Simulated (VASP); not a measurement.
# From one sheet to two: 1T-BiTeI monolayer

What are the lattice, gap and band positions of 1T-BiTeI monolayer, and what does a second sheet change?

Program: VASP 6.6.1. Level of theory: r2SCAN with rVV10; plane waves and PAW (Bi, Te, I). Results are calculated unless marked as measured.

## Step 1: The starting structure

The cell holds 3 atoms: 1 Bi, 1 Te and 1 I. Its edges and angles: a = 4.420 Å, b = 4.420 Å, c = 22.000 Å, α = 90.0°, β = 90.0°, γ = 120.0°. Vacuum lies along c.

## Step 2: Relaxing the monolayer

The sheet's cell relaxes in its plane with the atoms, while the vacuum is kept.

File INCAR:

```
SYSTEM = BiTeI
PREC = Normal
ENCUT = 350
EDIFF = 1E-06
NELM = 120
ISMEAR = 0
SIGMA = 0.03
LREAL = .FALSE.
ALGO = Normal
METAGGA = R2SCAN
LUSE_VDW = .TRUE.
IVDW_NL = 2
BPARAM = 11.95
CPARAM = 0.0093
LASPH = .TRUE.
NBANDS = 15
LORBIT = 11
LWAVE = .FALSE.
LCHARG = .FALSE.
KPAR = 4
IBRION = 2
NSW = 50
ISIF = 3
EDIFFG = -0.015
POTIM = 0.4
IDIPOL = 3
LDIPOL = .TRUE.
DIPOL = 0.5 0.5 0.5
LATTICE_CONSTRAINTS = .TRUE. .TRUE. .FALSE.
```

File POSCAR:

```
BiTeI
1.0
    4.4200000000      0.0000000000      0.0000000000
   -2.2100000000      3.8278322847      0.0000000000
    0.0000000000      0.0000000000     22.0000000000
Bi Te I
1 1 1
Direct
    0.0000000000      0.0000000000      0.4939393939
    0.3333333333      0.6666666667      0.4166666667
    0.6666666667      0.3333333333      0.5893939394
```

File KPOINTS:

```
Automatic mesh
0
Gamma
9 9 1
0 0 0
```

The projector-augmented-wave data sets are Bi, Te and I (PBE family, release 64).

Started as:

```sh
$ mpirun -np 4 vasp_std
```

The program printed:

```text
[banner, memory and clock lines left out]
running    4 mpi-ranks, on    1 nodes
 distrk:  each k-point on    1 cores,    4 groups
 distr:  one band on    1 cores,    1 groups

 POSCAR found type information on POSCAR BiTeI
 POSCAR found :  3 types and       3 ions
|                                                                             |
|               ----> ADVICE to this user running VASP <----                  |
|                                                                             |
|     You have switched on vdW-DFT.                                           |
|     This routine was written and supplied by Jiri Klimes. We recommend      |
|     that you carefully read and cite the following publications:            |
|       J. Klimes, D.R. Bowler, A. Michelides                                 |
|          J. Phys.: Cond Matt. 22 022201 (2010)                              |
|       J. Klimes, D.R. Bowler, A. Michelides                                 |
|          Phys. Rev. B. 83, 195131 (2011)                                    |
|     and references therein.                                                 |
|                                                                             |

|                                                                             |
|               ----> ADVICE to this user running VASP <----                  |
|                                                                             |
|     You enforced a specific xc type in the INCAR file but a different       |
|     [... a line on the potential file left out ...]
|     I HOPE YOU KNOW WHAT YOU ARE DOING!                                     |
|                                                                             |

 LDA part: xc-table for (None), standard interpolation
 POSCAR, INCAR and KPOINTS ok, starting setup
 FFT: planning ... GRIDC
 FFT: planning ... GRID_SOFT
 FFT: planning ... GRID
 WAVECAR not read
 entering main loop
       N       E                     dE             d eps       ncg     rms          rms(c)
Total rVV10 correction in eV:      0.8659700    31.6713283
Total rVV10 correction in eV:      0.8659700    31.6713283
Total rVV10 correction in eV:      0.8659700    31.6713283
Total rVV10 correction in eV:      0.8659700    31.6713283
DAV:   1     0.587260716395E+01    0.58726E+01   -0.42563E+03   360   0.596E+02
DAV:   2    -0.990229728567E+02   -0.10490E+03   -0.10027E+03   590   0.119E+02
DAV:   3    -0.111257460671E+03   -0.12234E+02   -0.12152E+02   430   0.512E+01
DAV:   4    -0.111634505112E+03   -0.37704E+00   -0.37688E+00   499   0.109E+01
DAV:   5    -0.111640678185E+03   -0.61731E-02   -0.61730E-02   566   0.156E+00    0.485E+00
Total rVV10 correction in eV:      0.8714467    31.6722550
Total rVV10 correction in eV:      0.8714467    31.6722550
Total rVV10 correction in eV:      0.8714467    31.6722550
Total rVV10 correction in eV:      0.8714467    31.6722550
DAV:   6    -0.108720415418E+03    0.29203E+01   -0.78202E-01   528   0.579E+00    0.415E+00
Total rVV10 correction in eV:      0.8745860    31.6727095
Total rVV10 correction in eV:      0.8745860    31.6727095
Total rVV10 correction in eV:      0.8745860    31.6727095
Total rVV10 correction in eV:      0.8745860    31.6727095
DAV:   7    -0.108769785192E+03   -0.49370E-01   -0.28728E-01   500   0.300E+00    0.182E+00
Total rVV10 correction in eV:      0.8762916    31.6719068
Total rVV10 correction in eV:      0.8762916    31.6719068
Total rVV10 correction in eV:      0.8762916    31.6719068
Total rVV10 correction in eV:      0.8762916    31.6719068
DAV:   8    -0.108783454314E+03   -0.13669E-01   -0.57818E-02   402   0.155E+00    0.680E-01
Total rVV10 correction in eV:      0.8767461    31.6719060
Total rVV10 correction in eV:      0.8767461    31.6719060
Total rVV10 correction in eV:      0.8767461    31.6719060
Total rVV10 correction in eV:      0.8767461    31.6719060
DAV:   9    -0.108784282220E+03   -0.82791E-03   -0.75375E-03   437   0.561E-01    0.355E-01
Total rVV10 correction in eV:      0.8775490    31.6717310
Total rVV10 correction in eV:      0.8775490    31.6717310
Total rVV10 correction in eV:      0.8775490    31.6717310
Total rVV10 correction in eV:      0.8775490    31.6717310
DAV:  10    -0.108784636714E+03   -0.35449E-03   -0.10942E-03   437   0.244E-01    0.147E-01
Total rVV10 correction in eV:      0.8776832    31.6716294
Total rVV10 correction in eV:      0.8776832    31.6716294
Total rVV10 correction in eV:      0.8776832    31.6716294
Total rVV10 correction in eV:      0.8776832    31.6716294
DAV:  11    -0.108784706980E+03   -0.70267E-04   -0.28977E-04   430   0.900E-02    0.364E-02
Total rVV10 correction in eV:      0.8777824    31.6715648
Total rVV10 correction in eV:      0.8777824    31.6715648
Total rVV10 correction in eV:      0.8777824    31.6715648
Total rVV10 correction in eV:      0.8777824    31.6715648
DAV:  12    -0.108784769076E+03   -0.62096E-04   -0.32560E-05   520   0.391E-02    0.192E-02
Total rVV10 correction in eV:      0.8778681    31.6714909
Total rVV10 correction in eV:      0.8778681    31.6714909
Total rVV10 correction in eV:      0.8778681    31.6714909
Total rVV10 correction in eV:      0.8778681    31.6714909
DAV:  13    -0.108784841301E+03   -0.72224E-04   -0.14658E-05   465   0.260E-02    0.749E-03
Total rVV10 correction in eV:      0.8779454    31.6714301
Total rVV10 correction in eV:      0.8779454    31.6714301
Total rVV10 correction in eV:      0.8779454    31.6714301
Total rVV10 correction in eV:      0.8779454    31.6714301
DAV:  14    -0.108784909339E+03   -0.68038E-04   -0.71312E-06   465   0.191E-02    0.258E-03
Total rVV10 correction in eV:      0.8779517    31.6714138
Total rVV10 correction in eV:      0.8779517    31.6714138
Total rVV10 correction in eV:      0.8779517    31.6714138
Total rVV10 correction in eV:      0.8779517    31.6714138
DAV:  15    -0.108784930673E+03   -0.21334E-04   -0.68925E-07   420   0.727E-03    0.171E-03
Total rVV10 correction in eV:      0.8779857    31.6713531
Total rVV10 correction in eV:      0.8779857    31.6713531
Total rVV10 correction in eV:      0.8779857    31.6713531
Total rVV10 correction in eV:      0.8779857    31.6713531
DAV:  16    -0.108785020621E+03   -0.89949E-04   -0.38677E-06   444   0.118E-02    0.134E-03
Total rVV10 correction in eV:      0.8779807    31.6713301
Total rVV10 correction in eV:      0.8779807    31.6713301
Total rVV10 correction in eV:      0.8779807    31.6713301
Total rVV10 correction in eV:      0.8779807    31.6713301
DAV:  17    -0.108785062634E+03   -0.42013E-04   -0.81567E-07   414   0.639E-03    0.155E-03
Total rVV10 correction in eV:      0.8779667    31.6713223
[...]
DAV:   7    -0.108799872674E+03   -0.92129E-05   -0.55111E-05   490   0.388E-02    0.105E-02
Total rVV10 correction in eV:      0.8685338    31.6714038
Total rVV10 correction in eV:      0.8685338    31.6714038
Total rVV10 correction in eV:      0.8685338    31.6714038
Total rVV10 correction in eV:      0.8685338    31.6714038
DAV:   8    -0.108799879452E+03   -0.67779E-05   -0.48914E-06   434   0.150E-02    0.553E-03
Total rVV10 correction in eV:      0.8685118    31.6713908
Total rVV10 correction in eV:      0.8685118    31.6713908
Total rVV10 correction in eV:      0.8685118    31.6713908
Total rVV10 correction in eV:      0.8685118    31.6713908
DAV:   9    -0.108799882933E+03   -0.34809E-05   -0.11871E-06   306   0.801E-03    0.239E-03
Total rVV10 correction in eV:      0.8685061    31.6713794
Total rVV10 correction in eV:      0.8685061    31.6713794
Total rVV10 correction in eV:      0.8685061    31.6713794
Total rVV10 correction in eV:      0.8685061    31.6713794
DAV:  10    -0.108799886449E+03   -0.35164E-05   -0.43438E-07   313   0.566E-03    0.118E-03
Total rVV10 correction in eV:      0.8685074    31.6713693
Total rVV10 correction in eV:      0.8685074    31.6713693
Total rVV10 correction in eV:      0.8685074    31.6713693
Total rVV10 correction in eV:      0.8685074    31.6713693
DAV:  11    -0.108799890301E+03   -0.38512E-05   -0.29174E-07   334   0.499E-03    0.889E-04
Total rVV10 correction in eV:      0.8685079    31.6713455
Total rVV10 correction in eV:      0.8685079    31.6713455
Total rVV10 correction in eV:      0.8685079    31.6713455
Total rVV10 correction in eV:      0.8685079    31.6713455
DAV:  12    -0.108799896171E+03   -0.58705E-05   -0.69559E-07   342   0.597E-03    0.539E-04
Total rVV10 correction in eV:      0.8685080    31.6713428
Total rVV10 correction in eV:      0.8685080    31.6713428
Total rVV10 correction in eV:      0.8685080    31.6713428
Total rVV10 correction in eV:      0.8685080    31.6713428
DAV:  13    -0.108799896929E+03   -0.75764E-06   -0.90189E-08   397   0.279E-03
Total rVV10 correction in eV:      0.8685118    31.6713263
Total rVV10 correction in eV:      0.8685118    31.6713263
Total rVV10 correction in eV:      0.8685118    31.6713263
Total rVV10 correction in eV:      0.8685118    31.6713263
Total rVV10 correction in eV:      0.8685090    31.6713370
Total rVV10 correction in eV:      0.8685090    31.6713370
Total rVV10 correction in eV:      0.8685090    31.6713370
Total rVV10 correction in eV:      0.8685090    31.6713370
   2 F= -.10879990E+03 E0= -.10879990E+03  d E =-.148113E-01
[...]
3 F= -.10880013E+03 E0= -.10880013E+03  d E =-.150452E-01
[...]
4 F= -.10880013E+03 E0= -.10880013E+03  d E =-.150449E-01
[...]
5 F= -.10880102E+03 E0= -.10880102E+03  d E =-.884672E-03
 trial-energy change:   -0.000885  1 .order   -0.000925   -0.001324   -0.000526
 step:   1.7116(harm=  1.7116)  dis= 0.01008  next Energy=  -108.801229 (dE=-0.110E-02)
 bond charge predicted
       N       E                     dE             d eps       ncg     rms          rms(c)
Total rVV10 correction in eV:      0.8666314    31.6713953
Total rVV10 correction in eV:      0.8666314    31.6713953
Total rVV10 correction in eV:      0.8666314    31.6713953
Total rVV10 correction in eV:      0.8666314    31.6713953
DAV:   1    -0.108801109536E+03   -0.93499E-04   -0.88704E-03   409   0.514E-01    0.570E-02
Total rVV10 correction in eV:      0.8665513    31.6714692
Total rVV10 correction in eV:      0.8665513    31.6714692
Total rVV10 correction in eV:      0.8665513    31.6714692
Total rVV10 correction in eV:      0.8665513    31.6714692
DAV:   2    -0.108801123427E+03   -0.13891E-04   -0.84551E-04   444   0.191E-01    0.464E-02
Total rVV10 correction in eV:      0.8665270    31.6714456
Total rVV10 correction in eV:      0.8665270    31.6714456
Total rVV10 correction in eV:      0.8665270    31.6714456
Total rVV10 correction in eV:      0.8665270    31.6714456
DAV:   3    -0.108801139592E+03   -0.16165E-04   -0.15872E-04   437   0.751E-02    0.160E-02
Total rVV10 correction in eV:      0.8665194    31.6714389
Total rVV10 correction in eV:      0.8665194    31.6714389
Total rVV10 correction in eV:      0.8665194    31.6714389
Total rVV10 correction in eV:      0.8665194    31.6714389
DAV:   4    -0.108801140668E+03   -0.10763E-05   -0.12330E-05   423   0.211E-02    0.917E-03
Total rVV10 correction in eV:      0.8665098    31.6714278
Total rVV10 correction in eV:      0.8665098    31.6714278
Total rVV10 correction in eV:      0.8665098    31.6714278
Total rVV10 correction in eV:      0.8665098    31.6714278
DAV:   5    -0.108801142566E+03   -0.18971E-05   -0.25145E-06   322   0.112E-02    0.437E-03
Total rVV10 correction in eV:      0.8665058    31.6714083
Total rVV10 correction in eV:      0.8665058    31.6714083
Total rVV10 correction in eV:      0.8665058    31.6714083
Total rVV10 correction in eV:      0.8665058    31.6714083
DAV:   6    -0.108801147560E+03   -0.49944E-05   -0.15676E-06   348   0.941E-03    0.331E-03
Total rVV10 correction in eV:      0.8665072    31.6714012
Total rVV10 correction in eV:      0.8665072    31.6714012
Total rVV10 correction in eV:      0.8665072    31.6714012
Total rVV10 correction in eV:      0.8665072    31.6714012
DAV:   7    -0.108801148961E+03   -0.14012E-05   -0.33073E-07   362   0.453E-03    0.301E-03
Total rVV10 correction in eV:      0.8665115    31.6713821
Total rVV10 correction in eV:      0.8665115    31.6713821
Total rVV10 correction in eV:      0.8665115    31.6713821
Total rVV10 correction in eV:      0.8665115    31.6713821
DAV:   8    -0.108801153118E+03   -0.41573E-05   -0.35738E-07   327   0.498E-03    0.492E-04
Total rVV10 correction in eV:      0.8665131    31.6713739
Total rVV10 correction in eV:      0.8665131    31.6713739
Total rVV10 correction in eV:      0.8665131    31.6713739
Total rVV10 correction in eV:      0.8665131    31.6713739
DAV:   9    -0.108801154936E+03   -0.18180E-05   -0.13336E-07   355   0.348E-03    0.511E-04
Total rVV10 correction in eV:      0.8665149    31.6713628
Total rVV10 correction in eV:      0.8665149    31.6713628
Total rVV10 correction in eV:      0.8665149    31.6713628
Total rVV10 correction in eV:      0.8665149    31.6713628
DAV:  10    -0.108801156966E+03   -0.20292E-05   -0.17735E-07   313   0.380E-03    0.903E-04
Total rVV10 correction in eV:      0.8665161    31.6713488
Total rVV10 correction in eV:      0.8665161    31.6713488
Total rVV10 correction in eV:      0.8665161    31.6713488
Total rVV10 correction in eV:      0.8665161    31.6713488
DAV:  11    -0.108801159286E+03   -0.23204E-05   -0.20440E-07   355   0.396E-03    0.139E-04
Total rVV10 correction in eV:      0.8665168    31.6713367
Total rVV10 correction in eV:      0.8665168    31.6713367
Total rVV10 correction in eV:      0.8665168    31.6713367
Total rVV10 correction in eV:      0.8665168    31.6713367
DAV:  12    -0.108801160870E+03   -0.15838E-05   -0.15861E-07   369   0.323E-03    0.206E-04
Total rVV10 correction in eV:      0.8665170    31.6713300
Total rVV10 correction in eV:      0.8665170    31.6713300
Total rVV10 correction in eV:      0.8665170    31.6713300
Total rVV10 correction in eV:      0.8665170    31.6713300
DAV:  13    -0.108801161466E+03   -0.59628E-06   -0.82251E-08   362   0.254E-03
Total rVV10 correction in eV:      0.8665159    31.6713272
Total rVV10 correction in eV:      0.8665159    31.6713272
Total rVV10 correction in eV:      0.8665159    31.6713272
Total rVV10 correction in eV:      0.8665159    31.6713272
Total rVV10 correction in eV:      0.8665165    31.6713281
Total rVV10 correction in eV:      0.8665165    31.6713281
Total rVV10 correction in eV:      0.8665165    31.6713281
Total rVV10 correction in eV:      0.8665165    31.6713281
   6 F= -.10880116E+03 E0= -.10880116E+03  d E =-.103093E-02
 curvature:  -0.91 expect dE=-0.130E-04 dE for cont linesearch -0.337E-05
 trial: gam= 0.03841 g(F)=  0.348E-05 g(S)=  0.108E-04 ort =-0.711E-04 (trialstep = 0.117E+01)
 search vector abs. value=  0.108E-04
 reached required accuracy - stopping structural energy minimisation
```

The job ended after 3.3 min (4 MPI ranks of Intel Xeon 6975P-C (Granite Rapids), shared host; peak memory 1.6 GiB; 13 min of CPU time).

The logs omit lines about the potential files and the build; timing stands in the text.

(Continued in part 2 of 8.)

[Lines on the potential files, build, host, timing and source positions are cut from VASP's logs without a mark.]

[Logs are printed without paths, hosts, clocks, repeated set-up lines and the standing remarks that a program may print on its own settings, such as how far it seeks lower states.]

[Hosts, paths, dates, database ids (printed as entryN), source tags and the programs' standing remarks are cut or masked in the printed files.]

[Runs that stopped without an error message from VASP are left out.]

[In band tables of VASP the shares of atoms and orbitals are scaled to a sum of 1 inside the atoms' spheres.]
